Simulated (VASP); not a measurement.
Crystal: MgCd2Te3.

```xyz
6
Lattice="3.0137 1.7399 5.3240 -3.0137 1.7399 5.3240 0.0000 -3.4799 5.3240" Properties=species:S:1:pos:R:3 pbc="T T T"
Mg    0.0000    0.0000    0.0000
Cd    0.0000    0.0000    9.8612
Cd    0.0000    0.0000    6.1107
Te    1.5068    0.8700    2.6620
Te   -1.5068    0.8700    2.6620
Te    0.0000   -1.7399    2.6620
```

The cell was built by a generator and needn't be a form met in nature.

```yaml
Program: VASP 6.6.1
Task: relaxation of cell and atoms
Functional: PBE
Potentials_or_basis: VASP PAW PBE potentials, release 64 (Mg, Cd, Te)
Cutoff: 520 eV
k_mesh: 3 × 3 × 3
Occupations: gaussian, width 0.15 eV
Spin: no spin polarisation
```

At the start: pressure 4.8 GPa; volume 27.92 Å³/atom.

**Question.** Where does the relaxation end?

**Answer.** Over 20 steps the energy falls by 395.2 meV/atom and the volume is 29.72 Å³/atom (+6.5 %); space group R-3m (No. 166, to 0.05 Å).

Step by step:
```csv
step,energy change (eV),largest force (eV/Å),pressure (GPa),volume (Å³)
1,0.0000,0.2825,4.84,167.50
2,-0.5773,0.0916,-0.74,188.44
3,-0.5889,0.0539,-1.68,194.54
4,-0.7800,0.0047,-1.34,189.32
5,-1.5413,0.2077,0.40,172.11
6,2.1465,5.4561,31.82,130.52
7,-1.8158,0.1184,1.69,165.83
8,-1.8722,0.1211,6.79,153.77
9,-1.9430,0.0309,4.34,158.65
10,-1.9412,0.0056,5.24,157.42
11,-1.9936,0.0368,5.26,157.49
12,-2.0278,0.3290,5.92,157.46
13,-2.1231,0.3131,5.00,160.34
14,-2.3088,0.2483,2.07,169.19
15,-2.3236,0.1536,-1.43,187.78
16,-2.3671,0.1926,-0.25,179.40
17,-2.3668,0.2021,0.30,177.68
18,-2.3674,0.1931,-0.02,178.49
19,-2.3687,0.1359,0.05,178.45
20,-2.3711,0.0434,0.01,178.34
```

Final structure:
```
CELL_PARAMETERS angstrom
3.71892 2.14712 3.72233
-3.71892 2.14712 3.72233
0.00000 -4.29424 3.72233
ATOMIC_POSITIONS crystal
Mg 0.00000 0.00000 0.00000
Cd 0.62330 0.62330 0.62330
Cd 0.37670 0.37670 0.37670
Te 0.50000 0.00000 0.00000
Te 0.00000 0.50000 0.00000
Te 0.00000 0.00000 0.50000
```

Caveat: the k mesh is coarse (spacing up to 0.42 Å⁻¹), so the values aren't converged; the relaxation stopped at a loose force limit of 0.08 eV/Å, so its end isn't a converged minimum.

Run time: the PBE cell relaxation behind this (6 atoms in its input) took 4.6 min (wall time) on one MPI rank of Intel Xeon Platinum 8259CL (Skylake/Cascade Lake). Command: `mpirun -np 1 vasp_std > vasp.out`. The host was shared with other jobs.
